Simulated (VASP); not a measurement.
Output of a VASP run:

OUTCAR:
```
 ion  position               nearest neighbor table
   1  0.125  0.000  0.721-   4 2.37   2 2.37   2 2.37
   2  0.375  0.500  0.721-   3 2.37   1 2.37   1 2.37
   3  0.625  0.500  0.658-   2 2.37   4 2.37   4 2.37   6 2.37
   4  0.875  0.000  0.658-   1 2.37   3 2.37   3 2.37   5 2.37
   5  0.125  0.000  0.595-   8 2.37   6 2.37   6 2.37   4 2.37
   6  0.375  0.500  0.595-   7 2.37   5 2.37   5 2.37   3 2.37
   7  0.625  0.500  0.532-   6 2.37   8 2.37   8 2.37  10 2.37
   8  0.875  0.000  0.532-   5 2.37   7 2.37   7 2.37   9 2.37
   9  0.125  0.000  0.468-  12 2.37  10 2.37  10 2.37   8 2.37
  10  0.375  0.500  0.468-  11 2.37   9 2.37   9 2.37   7 2.37
  11  0.625  0.500  0.405-  10 2.37  12 2.37  12 2.37  14 2.37
  12  0.875  0.000  0.405-   9 2.37  11 2.37  11 2.37  13 2.37
  13  0.125  0.000  0.342-  16 2.37  14 2.37  14 2.37  12 2.37
  14  0.375  0.500  0.342-  15 2.37  13 2.37  13 2.37  11 2.37
  15  0.625  0.500  0.279-  14 2.37  16 2.37  16 2.37
  16  0.875  0.000  0.279-  13 2.37  15 2.37  15 2.37
  LATTYP: Found a simple orthorhombic cell.
 ALAT       =     3.8668412087
 B/A-ratio  =     1.4142135361
 C/A-ratio  =     7.9059478993
 Subroutine PRICEL returns:
 Original cell was already a primitive cell.
 Subroutine GETGRP returns: Found  8 space group operations
The static configuration has the point symmetry C_2h.
 The point group associated with its full space group is D_2h.
The dynamic configuration has the point symmetry C_2h.
 Subroutine INISYM returns: Found  8 space group operations
 Subroutine IBZKPT returns following result:
 Found     12 irreducible k-points:

 Following reciprocal coordinates:
            Coordinates               Weight
  0.000000  0.000000  0.000000      1.000000
  0.200000  0.000000  0.000000      2.000000
  0.400000  0.000000  0.000000      2.000000
  0.000000  0.142857  0.000000      2.000000
  0.200000  0.142857  0.000000      4.000000
  0.400000  0.142857  0.000000      4.000000
  0.000000  0.285714  0.000000      2.000000
  0.200000  0.285714  0.000000      4.000000
  0.400000  0.285714  0.000000      4.000000
  0.000000  0.428571  0.000000      2.000000
  0.200000  0.428571  0.000000      4.000000
  0.400000  0.428571  0.000000      4.000000
   k-points           NKPTS =     12   k-points in BZ     NKDIM =     12   number of bands    NBANDS=     41
   number of dos      NEDOS =    301   number of ions     NIONS =     16
   total plane-waves  NPLWV =  84000
   dimension x,y,z NGX =    28 NGY =   20 NGZ =  150
   dimension x,y,z NGXF=    56 NGYF=   40 NGZF=  300
   ions per type =              16
   PREC   = normal    normal or accurate (medium, high low for compatibility)
   ISTART =      0    job   : 0-new  1-cont  2-samecut
   ICHARG =      2    charge: 1-file 2-atom 10-const
   ISPIN  =      1    spin polarized calculation?
   LNONCOLLINEAR =      F non collinear calculations
   LSORBIT =      F    spin-orbit coupling
   INIWAV =      1    electr: 0-lowe 1-rand  2-diag
   ENCUT  =  400.0 eV  29.40 Ry    5.42 a.u.   8.92  6.31 49.85*2*pi/ulx,y,z
   NELM   =    100;   NELMIN=  4; NELMDL= -5     # of ELM steps
   EDIFF  = 0.1E-04   stopping-criterion for ELM
   LREAL  =      F    real-space projection
   NLSPLINE    = F    spline interpolate recip. space projectors
   LMAXMIX     =    2 max onsite mixed and CHGCAR
   VOSKOWN=      0    Vosko Wilk Nusair interpolation
   EDIFFG = -.3E-01   stopping-criterion for IOM
   NSW    =     50    number of steps for IOM
   NBLOCK =      1;   KBLOCK =     50    inner block; outer block
   IBRION =      2    ionic relax: 0-MD 1-quasi-New 2-CG
   NFREE  =      1    steps in history (QN), initial steepest desc. (CG)
   ISIF   =      2    stress and relaxation
   ISYM   =      2    0-nonsym 1-usesym 2-fastsym
   TEIN   =    0.0    initial temperature
   TEBEG  =    0.0;   TEEND  =   0.0 temperature during run
   SMASS  =  -3.00    Nose mass-parameter (am)
   PSTRESS=    0.0 pullay stress
   NELECT =      64.0000    total number of electrons
   EFERMI =   0.00;   METHOD = LEGACY
   ISMEAR =     1;   SIGMA  =   0.10  broadening in eV -4-tet -1-fermi 0-gaus
   IALGO  =     38    algorithm
...
```

### OSZICAR
```
...
DAV:   2    -0.821228390665E+02   -0.87788E-03   -0.97085E-03  1239   0.392E-01    0.750E-02
DAV:   3    -0.821227922501E+02    0.46816E-04   -0.41319E-04  1380   0.944E-02    0.517E-02
DAV:   4    -0.821227816558E+02    0.10594E-04   -0.95460E-05  1231   0.401E-02    0.209E-02
DAV:   5    -0.821227831046E+02   -0.14488E-05   -0.35136E-05   998   0.225E-02
  12 F= -.82122783E+02 E0= -.82124872E+02  d E =-.467637E-02
       N       E                     dE             d eps       ncg     rms          rms(c)
DAV:   1    -0.821233754777E+02   -0.59382E-03   -0.66100E-01   984   0.283E+00    0.265E-01
DAV:   2    -0.821267016028E+02   -0.33261E-02   -0.36784E-02  1239   0.763E-01    0.145E-01
DAV:   3    -0.821265172811E+02    0.18432E-03   -0.15464E-03  1364   0.183E-01    0.972E-02
DAV:   4    -0.821264731739E+02    0.44107E-04   -0.37084E-04  1239   0.786E-02    0.392E-02
DAV:   5    -0.821264771345E+02   -0.39607E-05   -0.12668E-04  1138   0.415E-02    0.141E-02
DAV:   6    -0.821264758542E+02    0.12804E-05   -0.22332E-05   879   0.182E-02
  13 F= -.82126476E+02 E0= -.82128637E+02  d E =-.836912E-02
       N       E                     dE             d eps       ncg     rms          rms(c)
DAV:   1    -0.821286420519E+02   -0.21649E-02   -0.44910E-02   992   0.729E-01    0.682E-02
DAV:   2    -0.821288733297E+02   -0.23128E-03   -0.24726E-03  1190   0.202E-01    0.363E-02
DAV:   3    -0.821288691240E+02    0.42057E-05   -0.10924E-04  1302   0.463E-02    0.255E-02
DAV:   4    -0.821288684742E+02    0.64980E-06   -0.15679E-05   693   0.177E-02
  14 F= -.82128868E+02 E0= -.82131021E+02  d E =-.239262E-02
       N       E                     dE             d eps       ncg     rms          rms(c)
DAV:   1    -0.821325720435E+02   -0.37029E-02   -0.40003E-01   984   0.218E+00    0.201E-01
DAV:   2    -0.821345963071E+02   -0.20243E-02   -0.21861E-02  1197   0.602E-01    0.111E-01
DAV:   3    -0.821345507675E+02    0.45540E-04   -0.97893E-04  1406   0.138E-01    0.764E-02
DAV:   4    -0.821345206488E+02    0.30119E-04   -0.16232E-04  1220   0.525E-02    0.222E-02
DAV:   5    -0.821345280710E+02   -0.74221E-05   -0.46318E-05   958   0.236E-02
  15 F= -.82134528E+02 E0= -.82136661E+02  d E =-.805222E-02
       N       E                     dE             d eps       ncg     rms          rms(c)
DAV:   1    -0.821310547395E+02    0.34659E-02   -0.16107E+00   984   0.437E+00    0.404E-01
DAV:   2    -0.821392064965E+02   -0.81518E-02   -0.88321E-02  1197   0.121E+00    0.221E-01
DAV:   3    -0.821390077571E+02    0.19874E-03   -0.39432E-03  1414   0.277E-01    0.149E-01
DAV:   4    -0.821388720684E+02    0.13569E-03   -0.68503E-04  1206   0.107E-01    0.422E-02
DAV:   5    -0.821388955260E+02   -0.23458E-04   -0.18193E-04  1279   0.462E-02    0.209E-02
DAV:   6    -0.821388929727E+02    0.25534E-05   -0.13930E-05   644   0.158E-02
  16 F= -.82138893E+02 E0= -.82141020E+02  d E =-.124171E-01
       N       E                     dE             d eps       ncg     rms          rms(c)
DAV:   1    -0.821400236029E+02   -0.11281E-02   -0.92593E-02  1000   0.108E+00    0.110E-01
DAV:   2    -0.821405148544E+02   -0.49125E-03   -0.57528E-03  1287   0.303E-01    0.544E-02
DAV:   3    -0.821404866784E+02    0.28176E-04   -0.25331E-04  1462   0.714E-02    0.349E-02
DAV:   4    -0.821404831255E+02    0.35530E-05   -0.54878E-05  1148   0.286E-02
  17 F= -.82140483E+02 E0= -.82142545E+02  d E =-.159015E-02
```

### OUTCAR
```
------------------------ aborting loop because EDIFF is reached ----------------------------------------
  FORCE on cell =-STRESS in cart. coord.  units (eV):
  Direction    XX          YY          ZZ          XY          YZ          ZX
  --------------------------------------------------------------------------------------
  Total        7.2652148      3.1288751     -0.0663389      0.0000000      0.0000000      0.0000000
  in kB       18.0061594      7.7546259     -0.1644149      0.0000000      0.0000000      0.0000000
  external PRESSURE =       8.5321235 kB  Pullay stress =       0.0000000 kB
  volume of cell :      646.45
      direct lattice vectors                 reciprocal lattice vectors
     5.468539179  0.000000000  0.000000000     0.182864192  0.000000000  0.000000000
     0.000000000  3.866841209  0.000000000     0.000000000  0.258609016  0.000000000
     0.000000000  0.000000000 30.571045131     0.000000000  0.000000000  0.032710691
 POSITION                                       TOTAL-FORCE (eV/Angst)
 -----------------------------------------------------------------------------------
      0.77884      0.00000     21.82575        -0.014932      0.000000      0.007298
      1.95543      1.93342     21.82575         0.014932     -0.000000      0.007298
      3.46028      1.93342     20.09484        -0.011693     -0.000000     -0.010170
      4.74253      0.00000     20.09484         0.011693      0.000000     -0.010170
      0.68875      0.00000     18.19042         0.028742      0.000000     -0.002737
      2.04552      1.93342     18.19042        -0.028742      0.000000     -0.002737
      3.41807      1.93342     16.25315         0.015877      0.000000      0.002465
      4.78474      0.00000     16.25315        -0.015877      0.000000      0.002465
      0.68380      0.00000     14.31790         0.015877     -0.000000     -0.002465
      2.05047      1.93342     14.31790        -0.015877      0.000000     -0.002465
      3.42302      1.93342     12.38062         0.028742      0.000000      0.002737
      4.77979      0.00000     12.38062        -0.028742      0.000000      0.002737
      0.72601      3.86684     10.47620        -0.011693     -0.000000      0.010170
      2.00826      1.93342     10.47620         0.011693      0.000000      0.010170
      3.51311      1.93342      8.74529        -0.014932      0.000000     -0.007298
      4.68970      0.00000      8.74529         0.014932      0.000000     -0.007298
 -----------------------------------------------------------------------------------
    total drift:                                0.000000     -0.000000      0.000000
  FREE ENERGIE OF THE ION-ELECTRON SYSTEM (eV)
  ---------------------------------------------------
  free  energy   TOTEN  =       -82.1404831255 eV

  energy  without entropy=      -82.1466699276  energy(sigma->0) =      -82.14254539

 reached required accuracy - stopping structural energy minimisation
```
(Selected blocks of OUTCAR.)

File POSCAR:
```
Si(110) slab
1
    5.4685391792     0.0000000000     0.0000000000
    0.0000000000     3.8668412087     0.0000000000
   -0.0000000000    -0.0000000000    30.5710451307
Si
16
Direct
  0.1250000000   0.0000000000   0.7213520000
  0.3750000000   0.5000000000   0.7213520000
  0.6250000000   0.5000000000   0.6581090000
  0.8750000000   0.0000000000   0.6581090000
  0.1250000000   0.0000000000   0.5948650000
  0.3750000000   0.5000000000   0.5948650000
  0.6250000000   0.5000000000   0.5316220000
  0.8750000000   0.0000000000   0.5316220000
  0.1250000000   0.0000000000   0.4683780000
  0.3750000000   0.5000000000   0.4683780000
  0.6250000000   0.5000000000   0.4051350000
  0.8750000000   0.0000000000   0.4051350000
  0.1250000000   0.0000000000   0.3418910000
  0.3750000000   0.5000000000   0.3418910000
  0.6250000000   0.5000000000   0.2786480000
  0.8750000000   0.0000000000   0.2786480000
```

### Question
Write an INCAR and KPOINTS that could have produced this output.

### Answer
Several could match; the one computed here: the input of the run itself, PBE GGA, plane waves, VASP's PBE PAW potentials (set 64).

### INCAR
```
SYSTEM  =  Si(110) slab
PREC  =  Normal; ENCUT  =  400; LREAL  =  .FALSE.
LASPH  =  .TRUE.
EDIFF  =  1E-5; NELM  =  100; NELMIN  =  4
ALGO  =  Normal
ISMEAR  =  1; SIGMA  =  0.1
GGA  =  PE
IBRION  =  2; NSW  =  50; ISIF  =  2
EDIFFG  =  -0.03
LWAVE  =  .TRUE.; LCHARG  =  .FALSE.
DIPOL  =  0.5 0.5 0.5
LDIPOL  =  .TRUE.; IDIPOL  =  3
```

File KPOINTS:
```
Automatic
0
gamma
  5 7 1
0 0 0
```

POTCAR, in this order: Si (PBE.64 set). Program: vasp_std.

The cell is a thin slab with vacuum, built from Si (diamond): (110) face.
